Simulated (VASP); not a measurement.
Calculation: PBE GGA, VASP's PBE PAW potentials (set 64) (plane waves; VASP 6.6.1).

VASP input:

### POSCAR
```
SrTe
1.0
  0.0000000000   3.3300000000   3.3300000000
  3.3300000000   0.0000000000   3.3300000000
  3.3300000000   3.3300000000   0.0000000000
Sr Te
1 1
Cartesian
  0.0000000000   0.0000000000   0.0000000000
  3.3300000000   3.3300000000   3.3300000000
```

KPOINTS:
```
K-points
0
gamma
5 5 5
```

**INCAR**
```
! general
SYSTEM  = SrTe
PREC    = Accurate
ENCUT   = 400
LREAL   = .FALSE.
LASPH   = .TRUE.

! electronic loop
EDIFF   = 1E-6
NELM    = 100
ALGO    = Normal
LMAXMIX = 4

! smearing
ISMEAR  = 0
SIGMA   = 0.05

! functional
GGA     = PE

! ions
ISIF    = 2

! output
LWAVE   = .FALSE.
LCHARG  = .FALSE.
```

POTCAR, in this order: Sr_sv Te (PBE.64 set). Program: vasp_std.

What VASP printed:

### OSZICAR
```
       N       E                     dE             d eps       ncg     rms          rms(c)
DAV:   1     0.577839398219E+02    0.57784E+02   -0.60561E+03   240   0.940E+02
DAV:   2    -0.482279848897E+01   -0.62607E+02   -0.58969E+02   304   0.186E+02
DAV:   3    -0.824953390077E+01   -0.34267E+01   -0.34124E+01   348   0.389E+01
DAV:   4    -0.834899820035E+01   -0.99464E-01   -0.99379E-01   364   0.611E+00
DAV:   5    -0.834971054074E+01   -0.71234E-03   -0.71231E-03   320   0.596E-01    0.153E+01
DAV:   6    -0.825298827343E+01    0.96722E-01   -0.18922E-01   280   0.252E+00    0.924E+00
DAV:   7    -0.825722217532E+01   -0.42339E-02   -0.21798E-01   340   0.306E+00    0.910E-01
DAV:   8    -0.825648812003E+01    0.73406E-03   -0.26310E-02   292   0.803E-01    0.279E-01
DAV:   9    -0.825675309398E+01   -0.26497E-03   -0.89667E-04   308   0.238E-01    0.826E-02
DAV:  10    -0.825694034342E+01   -0.18725E-03   -0.14988E-04   284   0.848E-02    0.199E-02
DAV:  11    -0.825696679759E+01   -0.26454E-04   -0.31010E-05   316   0.378E-02    0.249E-02
DAV:  12    -0.825696729031E+01   -0.49272E-06   -0.16086E-06   308   0.731E-03
   1 F= -.82569673E+01 E0= -.82569673E+01  d E =-.208658E-23
```

OUTCAR:
```
------------------------ aborting loop because EDIFF is reached ----------------------------------------
  FORCE on cell =-STRESS in cart. coord.  units (eV):
  Direction    XX          YY          ZZ          XY          YZ          ZX
  --------------------------------------------------------------------------------------
  Total        0.4609541      0.4609541      0.4609541     -0.0000000     -0.0000000      0.0000000
  in kB       10.0001292     10.0001292     10.0001292     -0.0000000     -0.0000000      0.0000000
  external PRESSURE =      10.0001292 kB  Pullay stress =       0.0000000 kB
  volume of cell :       73.85
      direct lattice vectors                 reciprocal lattice vectors
     0.000000000  3.330000000  3.330000000    -0.150150150  0.150150150  0.150150150
     3.330000000  0.000000000  3.330000000     0.150150150 -0.150150150  0.150150150
     3.330000000  3.330000000  0.000000000     0.150150150  0.150150150 -0.150150150
 POSITION                                       TOTAL-FORCE (eV/Angst)
 -----------------------------------------------------------------------------------
      0.00000      0.00000      0.00000         0.000000     -0.000000     -0.000000
      3.33000      3.33000      3.33000        -0.000000      0.000000      0.000000
 -----------------------------------------------------------------------------------
    total drift:                                0.000000     -0.000000     -0.000000
  FREE ENERGIE OF THE ION-ELECTRON SYSTEM (eV)
  ---------------------------------------------------
  free  energy   TOTEN  =        -8.2569672903 eV

  energy  without entropy=       -8.2569672903  energy(sigma->0) =       -8.25696729
```
(Selected blocks of OUTCAR.)

The compound is SrTe in the rock salt structure. The cell was not relaxed at this level.
